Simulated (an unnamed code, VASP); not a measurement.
# Cross-check of KLiF3 between VASP and the unnamed code, part 2 of 3

One calculation is typed for both programs; each brings its own data sets. How far apart do they land? The cell is generated by rule, not measured, and may not be a known phase. The cell is taken from a series of runs on this material, whose earlier steps may have relaxed, scaled, displaced or heated it; both programs get it as it stands.

VASP 6.6.1 and the unnamed code.

So far: The starting structure; the unnamed code: zone-centre phonons, LDA.

### Step 3. VASP: zone-centre phonons, LDA

Level of this step: LDA; plane waves and PAW (K_sv, Li_sv, F); invented cell (VASP).

The same cell, functional (in two slightly different forms), mesh and smearing now go to VASP, with its own data sets.

Lines of VASP's logs that name or quote its potential files are left out.

Input file INCAR:

```
SYSTEM = KLiF3
PREC = Accurate
ENCUT = 750
EDIFF = 1E-08
NELM = 120
ISMEAR = 1
SIGMA = 0.2
LREAL = .FALSE.
ALGO = Normal
GGA = PW92
NBANDS = 22
LORBIT = 11
LWAVE = .FALSE.
LCHARG = .FALSE.
ISIF = 2
IBRION = 8
LASPH = .TRUE.
GGA_COMPAT = .FALSE.
KPAR = 2
```

Input file POSCAR:

```
KLiF3
1.0
    2.6352098271     -2.7640039222      0.0000000000
    2.6352098271      2.7640039222      0.0000000000
    0.0000000000      0.0000000000      3.8230002239
K Li F
1 1 3
Direct
    0.0000000000      0.0000000000      0.5000000000
    0.5000000000      0.5000000000      0.0000000000
    0.5000000000      0.0000000000      0.0000000000
    0.0000000000      0.5000000000      0.0000000000
    0.5000000000      0.5000000000      0.5000000000
```

Input file KPOINTS:

```
Automatic mesh
0
Gamma
12 12 12
0 0 0
```

Potentials, in the order of the species: K_sv, Li_sv and F (LDA family, release 64).

Run with:

```
mpirun -np 2 vasp_std
```

The program printed:

```text
[banner, memory and clock lines left out]
running    2 mpi-ranks, on    1 nodes
 distrk:  each k-point on    1 cores,    2 groups
 distr:  one band on    1 cores,    1 groups

 POSCAR found type information on POSCAR K LiF
 POSCAR found :  3 types and       5 ions
|                                                                             |
|               ----> ADVICE to this user running VASP <----                  |
|                                                                             |
|     You enforced a specific xc type in the INCAR file but a different       |
|     [... a line on the potential file left out ...]
|     I HOPE YOU KNOW WHAT YOU ARE DOING!                                     |
|                                                                             |

 LDA part: xc-table for (Slater(with rela. corr.)+PW92), standard interpolation
 POSCAR, INCAR and KPOINTS ok, starting setup
 FFT: planning ... GRIDC
 FFT: planning ... GRID_SOFT
 FFT: planning ... GRID
 WAVECAR not read
 entering main loop
       N       E                     dE             d eps       ncg     rms          rms(c)
DAV:   1     0.334871784399E+03    0.33487E+03   -0.21621E+04 13244   0.199E+03
DAV:   2    -0.112889833202E+01   -0.33600E+03   -0.32178E+03 15572   0.478E+02
DAV:   3    -0.200429941256E+02   -0.18914E+02   -0.18464E+02 17346   0.107E+02
DAV:   4    -0.225906978247E+02   -0.25477E+01   -0.25438E+01 24982   0.220E+01
DAV:   5    -0.226055617574E+02   -0.14864E-01   -0.14863E-01 16496   0.223E+00    0.602E+00
DAV:   6    -0.216890544957E+02    0.91651E+00   -0.28072E+00 15814   0.137E+01    0.431E+00
DAV:   7    -0.219066726544E+02   -0.21762E+00   -0.14976E+00 17046   0.894E+00    0.610E+00
DAV:   8    -0.215828449933E+02    0.32383E+00   -0.19897E-01 16820   0.548E+00    0.225E+00
DAV:   9    -0.216018373475E+02   -0.18992E-01   -0.23226E-01 16354   0.414E+00    0.288E+00
DAV:  10    -0.215524089244E+02    0.49428E-01   -0.13316E-01 18456   0.242E+00    0.208E-01
DAV:  11    -0.215526704169E+02   -0.26149E-03   -0.67337E-03 16390   0.633E-01    0.178E-01
DAV:  12    -0.215524584519E+02    0.21197E-03   -0.54698E-04 20608   0.208E-01    0.412E-02
DAV:  13    -0.215524633847E+02   -0.49328E-05   -0.34724E-05 16344   0.466E-02    0.368E-02
DAV:  14    -0.215524619654E+02    0.14193E-05   -0.44386E-05 19618   0.586E-02    0.323E-02
DAV:  15    -0.215524563558E+02    0.56095E-05   -0.65453E-06 17824   0.221E-02    0.881E-03
DAV:  16    -0.215524561387E+02    0.21713E-06   -0.63068E-07 16518   0.648E-03    0.514E-03
DAV:  17    -0.215524559862E+02    0.15249E-06   -0.31272E-07 16256   0.498E-03    0.474E-04
DAV:  18    -0.215524559881E+02   -0.18326E-08   -0.30484E-08 15312   0.148E-03
   1 F= -.21552456E+02 E0= -.21544223E+02  d E =-.246980E-01
 Linear response reoptimize wavefunctions to high precision
DAV:   1    -0.215524559873E+02    0.79081E-09   -0.17064E-09 11568   0.341E-04
DAV:   2    -0.215524559873E+02   -0.31832E-10   -0.26576E-10 11194   0.129E-04
 Linear response DOF=          12
 Linear response progress:
  Degree of freedom:   1/ 12
       N       E                     dE             d eps       ncg     rms          rms(c)
RMM:   1    -0.304889961615E+00   -0.30489E+00    0.15114E-01 22822   0.309E+00
RMM:   2    -0.303591837231E+00    0.12981E-02   -0.26409E-02 22413   0.870E-01    0.625E-02
RMM:   3    -0.305453865618E+00   -0.18620E-02   -0.68836E-03 28586   0.321E-01    0.251E-02
RMM:   4    -0.306298926763E+00   -0.84506E-03   -0.16325E-03 31960   0.126E-01    0.287E-02
RMM:   5    -0.306506927930E+00   -0.20800E-03   -0.47594E-04 31684   0.693E-02    0.365E-02
RMM:   6    -0.306568867228E+00   -0.61939E-04   -0.17046E-04 30604   0.470E-02    0.942E-03
RMM:   7    -0.306547236158E+00    0.21631E-04   -0.75833E-05 32357   0.267E-02    0.492E-03
RMM:   8    -0.306532222080E+00    0.15014E-04   -0.28473E-05 32735   0.157E-02    0.259E-03
RMM:   9    -0.306529147228E+00    0.30749E-05   -0.13352E-05 33849   0.953E-03    0.910E-04
RMM:  10    -0.306527676913E+00    0.14703E-05   -0.67963E-06 34432   0.660E-03    0.350E-04
RMM:  11    -0.306530852484E+00   -0.31756E-05   -0.21232E-06 34132   0.457E-03    0.354E-04
RMM:  12    -0.306530093885E+00    0.75860E-06   -0.12678E-06 35104   0.337E-03    0.266E-04
RMM:  13    -0.306529161581E+00    0.93230E-06   -0.34230E-07 33757   0.236E-03    0.191E-04
RMM:  14    -0.306528440280E+00    0.72130E-06   -0.79155E-07 33997   0.176E-03    0.270E-05
RMM:  15    -0.306528411756E+00    0.28524E-07   -0.31848E-07 35015   0.125E-03    0.961E-05
RMM:  16    -0.306528253745E+00    0.15801E-06   -0.67684E-07 34484   0.947E-04    0.754E-05
RMM:  17    -0.306528258139E+00   -0.43940E-08   -0.70506E-08 34852   0.717E-04    0.105E-04
 first order change of Fermi-energy  -0.26440E-03
 force on displaced ion       1 direction 1 :  -3.665  -0.000   0.000
[...]
RMM:  18    -0.532663415962E+00   -0.15800E-06   -0.70277E-08 59761   0.734E-04    0.350E-06
RMM:  19    -0.532663426195E+00   -0.10233E-07   -0.19144E-07 61110   0.604E-04    0.158E-05
RMM:  20    -0.532663517930E+00   -0.91735E-07   -0.68909E-08 59256   0.516E-04    0.348E-06
RMM:  21    -0.532663546568E+00   -0.28638E-07   -0.15916E-07 60429   0.444E-04    0.903E-06
RMM:  22    -0.532663562598E+00   -0.16030E-07   -0.62431E-08 59966   0.395E-04    0.442E-06
[...]
first order change of Fermi-energy   0.16096E-03
 force on displaced ion       3 direction 3 :   0.000  -0.000  -2.557
 Linear response progress:
  Degree of freedom:  10/ 12
       N       E                     dE             d eps       ncg     rms          rms(c)
RMM:   1    -0.537969537585E+00   -0.53797E+00    0.43959E-01 25908   0.390E+00
RMM:   2    -0.529351018468E+00    0.86185E-02   -0.89373E-03 23160   0.707E-01    0.649E-02
RMM:   3    -0.530489923147E+00   -0.11389E-02   -0.13860E-03 27122   0.169E-01    0.336E-02
RMM:   4    -0.531623162123E+00   -0.11332E-02   -0.44925E-04 28553   0.990E-02    0.361E-02
RMM:   5    -0.531682806558E+00   -0.59644E-04   -0.14098E-04 32256   0.476E-02    0.151E-02
RMM:   6    -0.531788924279E+00   -0.10612E-03   -0.52683E-05 32021   0.291E-02    0.371E-03
RMM:   7    -0.531769697017E+00    0.19227E-04   -0.21130E-05 33460   0.173E-02    0.220E-03
RMM:   8    -0.531768079012E+00    0.16180E-05   -0.84577E-06 34138   0.107E-02    0.764E-04
RMM:   9    -0.531764286241E+00    0.37928E-05   -0.32988E-06 34171   0.704E-03    0.480E-04
RMM:  10    -0.531766422541E+00   -0.21363E-05   -0.71231E-07 34302   0.500E-03    0.179E-04
RMM:  11    -0.531767810565E+00   -0.13880E-05   -0.84570E-07 33934   0.361E-03    0.106E-04
RMM:  12    -0.531768688279E+00   -0.87771E-06   -0.10159E-07 34202   0.268E-03    0.102E-04
RMM:  13    -0.531768599514E+00    0.88766E-07   -0.43603E-07 34248   0.202E-03    0.423E-05
RMM:  14    -0.531768931718E+00   -0.33220E-06   -0.40233E-09 34074   0.156E-03    0.536E-05
RMM:  15    -0.531768786228E+00    0.14549E-06   -0.55162E-07 34104   0.121E-03    0.604E-05
RMM:  16    -0.531768387525E+00    0.39870E-06   -0.10925E-07 32768   0.974E-04    0.101E-04
RMM:  17    -0.531768641326E+00   -0.25380E-06   -0.27235E-07 32606   0.779E-04    0.101E-04
RMM:  18    -0.531768494085E+00    0.14724E-06   -0.97517E-08 32882   0.648E-04    0.111E-04
RMM:  19    -0.531768615307E+00   -0.12122E-06   -0.16022E-07 32713   0.549E-04    0.113E-04
 first order change of Fermi-energy   0.27214E-04
 force on displaced ion       5 direction 1 :  -3.117  -0.000   0.000
 Linear response progress:
  Degree of freedom:  11/ 12
       N       E                     dE             d eps       ncg     rms          rms(c)
RMM:   1    -0.537188763158E+00   -0.53719E+00    0.43382E-01 25747   0.388E+00
RMM:   2    -0.528722947288E+00    0.84658E-02   -0.86130E-03 22896   0.715E-01    0.677E-02
RMM:   3    -0.529865992355E+00   -0.11430E-02   -0.13822E-03 26555   0.176E-01    0.343E-02
RMM:   4    -0.530968091083E+00   -0.11021E-02   -0.47855E-04 28155   0.984E-02    0.562E-02
RMM:   5    -0.531035240077E+00   -0.67149E-04   -0.15287E-04 31478   0.486E-02    0.110E-02
RMM:   6    -0.531141894372E+00   -0.10665E-03   -0.58017E-05 31480   0.286E-02    0.367E-03
RMM:   7    -0.531117237840E+00    0.24657E-04   -0.21079E-05 33156   0.167E-02    0.212E-03
RMM:   8    -0.531113141459E+00    0.40964E-05   -0.89471E-06 34157   0.102E-02    0.591E-04
RMM:   9    -0.531112370466E+00    0.77099E-06   -0.20384E-06 34517   0.650E-03    0.504E-04
RMM:  10    -0.531114026450E+00   -0.16560E-05   -0.17909E-06 34291   0.456E-03    0.128E-04
RMM:  11    -0.531115151801E+00   -0.11254E-05   -0.19324E-06 34584   0.325E-03    0.116E-04
RMM:  12    -0.531116064990E+00   -0.91319E-06   -0.21742E-07 34219   0.237E-03    0.889E-05
RMM:  13    -0.531116090693E+00   -0.25704E-07   -0.34548E-07 34760   0.179E-03    0.318E-05
RMM:  14    -0.531116573926E+00   -0.48323E-06   -0.16985E-07 33903   0.137E-03    0.443E-05
RMM:  15    -0.531116690917E+00   -0.11699E-06   -0.14624E-07 34498   0.107E-03    0.773E-06
RMM:  16    -0.531116709728E+00   -0.18811E-07   -0.30143E-07 34356   0.847E-04    0.245E-05
RMM:  17    -0.531116861843E+00   -0.15212E-06   -0.95326E-08 33352   0.688E-04    0.409E-06
RMM:  18    -0.531117029420E+00   -0.16758E-06   -0.12008E-07 33237   0.572E-04    0.154E-05
RMM:  19    -0.531116791521E+00    0.23790E-06   -0.57070E-08 32307   0.490E-04    0.159E-05
RMM:  20    -0.531116917561E+00   -0.12604E-06   -0.11692E-07 33093   0.429E-04    0.103E-05
RMM:  21    -0.531117031357E+00   -0.11380E-06   -0.88543E-08 33085   0.384E-04    0.270E-06
RMM:  22    -0.531117037914E+00   -0.65573E-08   -0.69887E-08 33147   0.351E-04    0.563E-06
 first order change of Fermi-energy  -0.73698E-04
 force on displaced ion       5 direction 2 :  -0.000  -2.099   0.000
 Linear response progress:
  Degree of freedom:  12/ 12
       N       E                     dE             d eps       ncg     rms          rms(c)
RMM:   1    -0.539939215301E+00   -0.53994E+00    0.47022E-01 25619   0.390E+00
RMM:   2    -0.530340562188E+00    0.95987E-02   -0.11219E-02 24544   0.773E-01    0.686E-02
RMM:   3    -0.531722518306E+00   -0.13820E-02   -0.30462E-03 28944   0.227E-01    0.458E-02
RMM:   4    -0.533048158833E+00   -0.13256E-02   -0.73844E-04 29212   0.130E-01    0.853E-02
RMM:   5    -0.533217392009E+00   -0.16923E-03   -0.25489E-04 31605   0.708E-02    0.200E-02
RMM:   6    -0.533189277741E+00    0.28114E-04   -0.10599E-04 32916   0.399E-02    0.460E-03
RMM:   7    -0.533205354771E+00   -0.16077E-04   -0.34939E-05 33443   0.231E-02    0.318E-03
RMM:   8    -0.533207882472E+00   -0.25277E-05   -0.16101E-05 33551   0.146E-02    0.601E-04
RMM:   9    -0.533203876330E+00    0.40061E-05   -0.71584E-06 34013   0.937E-03    0.706E-04
RMM:  10    -0.533205284060E+00   -0.14077E-05   -0.35470E-06 33934   0.657E-03    0.171E-04
RMM:  11    -0.533206997680E+00   -0.17136E-05   -0.25772E-06 33860   0.474E-03    0.211E-04
RMM:  12    -0.533206916742E+00    0.80937E-07   -0.12775E-06 33986   0.343E-03    0.683E-05
RMM:  13    -0.533207540265E+00   -0.62352E-06   -0.12761E-06 34225   0.257E-03    0.136E-04
RMM:  14    -0.533207369883E+00    0.17038E-06   -0.37011E-07 33950   0.195E-03    0.113E-04
RMM:  15    -0.533206968074E+00    0.40181E-06   -0.63276E-07 33026   0.151E-03    0.184E-04
RMM:  16    -0.533207610597E+00   -0.64252E-06   -0.15953E-07 31853   0.120E-03    0.122E-04
RMM:  17    -0.533207891083E+00   -0.28049E-06   -0.43292E-07 33305   0.948E-04    0.145E-04
RMM:  18    -0.533208431548E+00   -0.54047E-06   -0.92882E-08 31985   0.788E-04    0.140E-04
RMM:  19    -0.533208422617E+00    0.89313E-08   -0.15052E-07 34016   0.633E-04    0.152E-04
RMM:  20    -0.533208442508E+00   -0.19891E-07   -0.89577E-08 34170   0.540E-04    0.148E-04
 first order change of Fermi-energy  -0.55364E-03
 force on displaced ion       5 direction 3 :  -0.000  -0.000  -5.424
 Linear response finished
```

Hardware: 2 MPI ranks of Intel Xeon Platinum 8488C (Sapphire Rapids), shared host.

[end of part 2 of 3]

[Lines on the potential files, build, host, timing and source positions are cut from VASP's logs without a mark.]

[Logs are printed without paths, hosts, clocks, repeated set-up lines and the standing remarks that a program may print on its own settings, such as how far it seeks lower states.]

[Hosts, paths, dates, database ids (printed as entryN), source tags and the programs' standing remarks are cut or masked in the printed files.]

[VASP runs that did not converge can be left out without a line of their own.]
